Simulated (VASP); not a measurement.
# Cs2WO4 (C2/m) in VASP: single point with r2SCAN

Aim: the single point of Cs2WO4 with r2SCAN.

All numbers are computed with VASP 6.6.1; they aren't measurements. Logs are shortened: lines on timing, memory, paths and dates and some standing lists are left out, and cuts for length are marked.

### 1 The cell of the first run

Symmetry: C2/m, No. 12, monoclinic system. The conventional cell has a = 13.258 Å, b = 6.466 Å, c = 8.110 Å, α = 90.00°, β = 115.64°, γ = 90.00°. W (site symmetry m) has 4 O at 1.86 to 1.96 Å within 2.5 Å. Within 4.0 Å of Cs (site symmetry m) lie 8 O at 2.89 to 3.38 Å and 3 Cs at 3.69 to 3.99 Å and 2 W at 3.88 Å. Cs (site symmetry m) has 8 O at 2.81 to 3.37 Å within 3.7 Å. O (site symmetry m) has 1 W at 1.96 Å within 2.6 Å. Within 2.5 Å of O (site symmetry m) lie 1 W at 1.86 Å. O (site symmetry 1) has 1 W at 1.91 Å within 2.5 Å.

### 2 Single point, r2SCAN

The input, POSCAR:

```
Cs2WO4
1.0
    0.0000000000      6.4663270000      0.0000000000
    6.6292010000     -3.2331640000      0.0000000000
    3.5091180000      0.0000000000     -7.3109930000
W Cs O
2 4 8
Direct
    0.1740000000      0.3480000000      0.7730000000
    0.8260000000      0.6520000000      0.2270000000
    0.5150000000      0.0300000000      0.7630000000
    0.4850000000      0.9700000000      0.2370000000
    0.8480000000      0.6960000000      0.7310000000
    0.1520000000      0.3040000000      0.2690000000
    0.3360000000      0.6720000000      0.6230000000
    0.6640000000      0.3280000000      0.3770000000
    0.0840000000      0.1680000000      0.6490000000
    0.9160000000      0.8320000000      0.3510000000
    0.3800000000      0.2820000000      0.9260000000
    0.0980000000      0.7180000000      0.0740000000
    0.6200000000      0.7180000000      0.0740000000
    0.9020000000      0.2820000000      0.9260000000
```

The input, INCAR.step1:

```
SYSTEM = Cs2WO4
PREC = Accurate
ENCUT = 520
ISMEAR = 0
SIGMA = 0.0617
LREAL = .FALSE.
LASPH = .TRUE.
NELM = 60
NBANDS = 69
GGA = PE
ALGO = Normal
EDIFF = 1E-4
LWAVE = .TRUE.
LCHARG = .FALSE.
KPAR = 4
```

The input, INCAR.step2:

```
SYSTEM = Cs2WO4
PREC = Accurate
ENCUT = 520
EDIFF = 1E-6
ISMEAR = 0
SIGMA = 0.0617
LREAL = .FALSE.
LASPH = .TRUE.
NELM = 60
ALGO = Normal
ISIF = 2
LWAVE = .FALSE.
LCHARG = .FALSE.
METAGGA = R2SCAN
LMIXTAU = .TRUE.
NBANDS = 69
ISTART = 1
KPAR = 4
```

The input, KPOINTS:

```
Automatic mesh
0
G
  5 5 4
  0 0 0
```

Potentials or basis: VASP PAW PBE potentials, release 64 (W_sv, Cs_sv, O).

On the command line:

```console
$ cat potpaw_PBE.64/W_sv/POTCAR potpaw_PBE.64/Cs_sv/POTCAR potpaw_PBE.64/O/POTCAR > POTCAR
$ cp INCAR.step1 INCAR
$ mpirun -np 4 vasp_std > vasp.out
$ cp INCAR.step2 INCAR
$ mpirun -np 4 vasp_std > vasp.out
```

OUTCAR:

```text
SYSTEM = Cs2WO4
   PREC = Accurate
   ENCUT = 520
   EDIFF = 1E-6
   ISMEAR = 0
   LREAL = .FALSE.
   LASPH = .TRUE.
   NELM = 60
   ISIF = 2
   METAGGA = R2SCAN
   ISTART = 1

 ion  position               nearest neighbor table
   1  0.174  0.348  0.773-   9 1.86  14 1.91  11 1.91   7 1.96
   2  0.826  0.652  0.227-  10 1.86  12 1.91  13 1.91   8 1.96
   3  0.515  0.030  0.763-
   4  0.485  0.970  0.237-
   5  0.848  0.696  0.731-
   6  0.152  0.304  0.269-
   7  0.336  0.672  0.623-   1 1.96
   8  0.664  0.328  0.377-   2 1.96
   9  0.084  0.168  0.649-   1 1.86
  10  0.916  0.832  0.351-   2 1.86
  11  0.380  0.282  0.926-   1 1.91
  12  0.098  0.718  0.074-   2 1.91
  13  0.620  0.718  0.074-   2 1.91
  14  0.902  0.282  0.926-   1 1.91

  LATTYP: Found a base centered monoclinic cell.
 ALAT       =    13.2584020000
 B/A-ratio  =     0.4877154125
 C/A-ratio  =     0.6116523803
 COS(beta)  =    -0.4327151685

  Lattice vectors:

 A1 = (  -6.6292010000,  -3.2331630000,   0.0000000000)
 A2 = (  -6.6292010000,   3.2331640000,   0.0000000000)
 A3 = (   3.5091180000,   0.0000000000,  -7.3109930000)

Analysis of symmetry for initial positions (statically):
=====================================================================
 Subroutine PRICEL returns:
 Original cell was already a primitive cell.

 Routine SETGRP: Setting up the symmetry group for a
 base centered monoclinic supercell.

 Subroutine GETGRP returns: Found  4 space group operations
 (whereof  4 operations were pure point group operations)
 out of a pool of  4 trial point group operations.

The static configuration has the point symmetry C_2h.

Analysis of symmetry for dynamics (positions and initial velocities):
=====================================================================
 Subroutine PRICEL returns:
 Original cell was already a primitive cell.

 Routine SETGRP: Setting up the symmetry group for a
 base centered monoclinic supercell.

 Subroutine GETGRP returns: Found  4 space group operations
 (whereof  4 operations were pure point group operations)
 out of a pool of  4 trial point group operations.

The dynamic configuration has the point symmetry C_2h.

 Subroutine INISYM returns: Found  4 space group operations
 (whereof  4 operations are pure point group operations),
 and found     1 'primitive' translations

----------------------------------------------------------------------------------------

                                     Primitive cell

  volume of cell :     313.3973

  direct lattice vectors                    reciprocal lattice vectors
     0.000000000  6.466327000  0.000000000     0.075423883  0.154647298  0.036201827
     6.629201000 -3.233164000  0.000000000     0.150847742  0.000000000  0.072403643
     3.509118000  0.000000000 -7.310993000     0.000000000  0.000000000 -0.136780325

  length of vectors
     6.466327000  7.375612202  8.109533142     0.175826964  0.167324023  0.136780325

  position of ions in fractional coordinates (direct lattice)
     0.174000000  0.348000000  0.773000000
     0.826000000  0.652000000  0.227000000
     0.515000000  0.030000000  0.763000000
     0.485000000  0.970000000  0.237000000
     0.848000000  0.696000000  0.731000000
     0.152000000  0.304000000  0.269000000
     0.336000000  0.672000000  0.623000000
     0.664000000  0.328000000  0.377000000
     0.084000000  0.168000000  0.649000000
     0.916000000  0.832000000  0.351000000
     0.380000000  0.282000000  0.926000000
     0.098000000  0.718000000  0.074000000
     0.620000000  0.718000000  0.074000000
     0.902000000  0.282000000  0.926000000

  ion indices of the primitive-cell ions
   primitive index   ion index
                 1           1
                 2           2
                 3           3
                 4           4
                 5           5
                 6           6
                 7           7
                 8           8
                 9           9
                10          10
                11          11
                12          12
                13          13
                14          14

----------------------------------------------------------------------------------------

 KPOINTS: Automatic mesh

Automatic generation of k-mesh.
 Grid dimensions read from file:
 generate k-points for:    5    5    4

 Generating k-lattice:

  Cartesian coordinates                     Fractional coordinates (reciprocal lattice)
     0.015084777  0.030929460  0.007240365     0.200000000  0.000000000  0.000000000
     0.030169548  0.000000000  0.014480729     0.000000000  0.200000000  0.000000000
     0.000000000  0.000000000 -0.034195081     0.000000000  0.000000000  0.250000000

  Length of vectors
     0.035165393  0.033464805  0.034195081

  Shift w.r.t. Gamma in fractional coordinates (k-lattice)
     0.000000000  0.000000000  0.000000000

 Subroutine IBZKPT returns following result:
 ===========================================

 Found     33 irreducible k-points:

 Following reciprocal coordinates:
            Coordinates               Weight
  0.000000  0.000000  0.000000      1.000000
  0.200000  0.000000 -0.000000      4.000000
  0.400000  0.000000  0.000000      4.000000
  0.000000  0.200000  0.000000      2.000000
  0.200000  0.200000  0.000000      4.000000
  0.400000  0.200000  0.000000      4.000000
[... 16 lines left out ...]
  0.200000 -0.400000  0.250000      4.000000
  0.000000 -0.200000  0.250000      2.000000
 [... further k-points ...]
   k-points           NKPTS =     33   k-points in BZ     NKDIM =     33   number of bands    NBANDS=     69
   number of dos      NEDOS =    301   number of ions     NIONS =     14
   total plane-waves  NPLWV = 161280
   dimension x,y,z NGX =    48 NGY =   56 NGZ =   60
   dimension x,y,z NGXF=    96 NGYF=  112 NGZF=  120
   ions per type =               2   4   8
   NGX,Y,Z   is equivalent  to a cutoff of  12.34, 12.62, 12.30 a.u.
   NGXF,Y,Z  is equivalent  to a cutoff of  24.68, 25.24, 24.60 a.u.
 SYSTEM =  Cs2WO4
   PREC   = accura    normal or accurate (medium, high low for compatibility)
   ISTART =      1    job   : 0-new  1-cont  2-samecut
   ICHARG =      0    charge: 1-file 2-atom 10-const
   ISPIN  =      1    spin polarized calculation?
   LNONCOLLINEAR =      F non collinear calculations
   LSORBIT =      F    spin-orbit coupling
   LASPH  =      T    aspherical Exc in radial PAW
   ENCUT  =  520.0 eV  38.22 Ry    6.18 a.u.  12.02 13.71 15.08*2*pi/ulx,y,z
   NELM   =     60;   NELMIN=  2; NELMDL=  0     # of ELM steps
   EDIFF  = 0.1E-05   stopping-criterion for ELM
   LREAL  =      F    real-space projection
   EDIFFG = 0.1E-04   stopping-criterion for IOM
   NSW    =      0    number of steps for IOM
   IBRION =     -1    ionic relax: 0-MD 1-quasi-New 2-CG
   NFREE  =      0    steps in history (QN), initial steepest desc. (CG)
   ISIF   =      2    stress and relaxation
   ISYM   =      2    0-nonsym 1-usesym 2-fastsym
   POTIM  = 0.5000    time-step for ionic-motion
   TEBEG  =    0.0;   TEEND  =   0.0 temperature during run
   PSTRESS=    0.0 pullay stress
   NELECT =     112.0000    total number of electrons
   NUPDOWN=      -1.0000    fix difference up-down
   EMIN   =  10.00;   EMAX   =-10.00  energy-range for DOS
   EFERMI =   0.00;   METHOD = LEGACY
   ISMEAR =     0;   SIGMA  =   0.06  broadening in eV -4-tet -1-fermi 0-gaus
   EFERMI_NEDOS =   21; number of points for ismear=-14 and -15
   IALGO  =     38    algorithm
   IMIX   =      4    mixing-type and parameters
     AMIX     =   0.40;   BMIX     =  1.00
     AMIX_MAG =   1.60;   BMIX_MAG =  1.00
  volume/ion in A,a.u.               =      22.39       151.06
  Fermi-wavevector in a.u.,A,eV,Ry     =   1.161758  2.195405 18.363542  1.349682
  Thomas-Fermi vector in A             =   2.298327
   LORBIT       =      0    0 simple, 1 ext, 2 COOP (PROOUT), +10 PAW based schemes
   METAGGA = R2SCAN    functional components
   LHFCALC =     F    Hartree Fock is set to
   AEXX    =    0.0000 exact exchange contribution
   IVDW    =     0    specifies the selected vdW correction
   LEPSILON=     F    determine dielectric tensor
   LRPA    =     F    only Hartree local field effects (RPA)
 non-spin polarized calculation
 Gauss-broadening in eV      SIGMA  =   0.06
  energy-cutoff  :      520.00
  volume of cell :      313.40
 maximum number of plane-waves:      8470
   NGX = 25   NGY = 27   NGZ = 31

 number of electron     112.0000001 magnetization

 Free energy of the ion-electron system (eV)
  ---------------------------------------------------
  ext. energy  EPLUGINS =         0.00000000
  ---------------------------------------------------
  free energy    TOTEN  =      -280.73458678 eV

  energy without entropy =     -280.73458678  energy(sigma->0) =     -280.73458678

 E-fermi :  -0.0976     XC(G=0):  -9.3597

 val. band max:       -0.5234768597   @ k =   0.2000   0.4000   0.5000
 cond. band min:       3.6846475509   @ k =   0.0000   0.0000   0.5000
 fundamental gap:      4.2081244107
 Fermi energy:        -0.0976474896

 k-point     1 :       0.0000    0.0000    0.0000
  band No.  band energies     occupation
      1     -76.1429      2.00000
      2     -76.1429      2.00000
      3     -39.6779      2.00000
      4     -39.6779      2.00000
      5     -39.6522      2.00000
      6     -39.6522      2.00000
[... 60 lines left out ...]
     67       5.7248      0.00000
     68       7.0600      0.00000
[... 1631 lines left out ...]
     67       6.1436      0.00000
     68       6.6573      0.00000

 [... further k-points ...]

 [bands above 68 left out]

------------------------ aborting loop because EDIFF is reached ----------------------------------------

  FORCE on cell =-STRESS in cart. coord.  units (eV):
  Direction    XX          YY          ZZ          XY          YZ          ZX
  --------------------------------------------------------------------------------------
  -------------------------------------------------------------------------------------
  Total      -17.7008787    -18.2974671    -13.6646955      0.0000014      0.0000007     -2.3828247
  in kB      -90.4920009    -93.5419329    -69.8578672      0.0000073      0.0000034    -12.1816875
  external PRESSURE =     -84.6306003 kB  Pullay stress =       0.0000000 kB

 VOLUME and BASIS-vectors are now :
 -----------------------------------------------------------------------------
  energy-cutoff  :      520.00
  volume of cell :      313.40
      direct lattice vectors                 reciprocal lattice vectors
     0.000000000  6.466327000  0.000000000     0.075423883  0.154647298  0.036201827
     6.629201000 -3.233164000  0.000000000     0.150847742  0.000000000  0.072403643
     3.509118000  0.000000000 -7.310993000     0.000000000  0.000000000 -0.136780325

 POSITION                                       TOTAL-FORCE (eV/Angst)
 -----------------------------------------------------------------------------------
      5.01951     -0.00000     -5.65140         1.904388     -0.000000     -1.768828
      5.11881      3.23316     -1.65960        -1.904388      0.000000      1.768828
      2.87633      3.23316     -5.57829        -0.217683      0.000000      0.087159
      7.26199     -0.00000     -1.73271         0.217683     -0.000000     -0.087159
      7.17909      3.23316     -5.34434        -0.036770      0.000000     -0.441039
      2.95923     -0.00000     -1.96666         0.036770     -0.000000      0.441039
      6.64100     -0.00000     -4.55475        -4.411284      0.000000     -2.573953
      3.49732      3.23316     -2.75624         4.411284     -0.000000      2.573953
      3.39112     -0.00000     -4.74483         3.313711     -0.000000     -1.660728
      6.74720      3.23316     -2.56616        -3.313711      0.000000      1.660728
      5.11888      1.54545     -6.76998        -0.266328     -3.771259      2.777029
      5.01944     -1.68771     -0.54101         0.266328     -3.771259     -2.777029
      5.01944      1.68771     -0.54101         0.266328      3.771259     -2.777029
      5.11888      4.92087     -6.76998        -0.266328      3.771259      2.777029
 -----------------------------------------------------------------------------------
    total drift:                               -0.000000     -0.000000      0.000000

  FREE ENERGIE OF THE ION-ELECTRON SYSTEM (eV)
  ---------------------------------------------------
  free  energy   TOTEN  =      -280.7345867796 eV

  energy  without entropy=     -280.7345867796  energy(sigma->0) =     -280.73458678
```

Wall time 10 min (4 MPI ranks of Intel Xeon Platinum 8488C (Sapphire Rapids), shared host); peak memory 0.79 GiB.

Results:

* Free energy: -280.7346 eV
* Pressure: -8.5 GPa
* Largest force: 5.107 eV/Å
* Band gap on the k mesh: 4.21 eV (least direct gap 4.26 eV)

Forces in eV/Å, atoms in the order of the input:
```
W    1.904  0.000 -1.769
W   -1.904  0.000  1.769
Cs  -0.218  0.000  0.087
Cs   0.218  0.000 -0.087
Cs  -0.037  0.000 -0.441
Cs   0.037  0.000  0.441
O   -4.411  0.000 -2.574
O    4.411  0.000  2.574
O    3.314  0.000 -1.661
O   -3.314  0.000  1.661
O   -0.266 -3.771  2.777
O    0.266 -3.771 -2.777
O    0.266  3.771 -2.777
O   -0.266  3.771  2.777
```

Levels at points of the mesh, in eV from the valence-band top:
```tsv
k point	band 52	band 53	band 54	band 55	band 56	band 57	band 58	band 59	band 60	band 61
(0.00, 0.00, 0.00)	-0.34	-0.24	-0.19	-0.09	-0.09	4.27	4.32	4.54	4.61	4.91
(0.00, 0.00, 0.50)	-0.32	-0.29	-0.19	-0.18	-0.05	4.21	4.36	4.50	4.64	5.52
```

Caveat: the cell stands under tension; the PAW data sets were made with another functional, which shifts forces and pressure a little; spin-orbit coupling is left out, which moves the levels of the heavy elements.
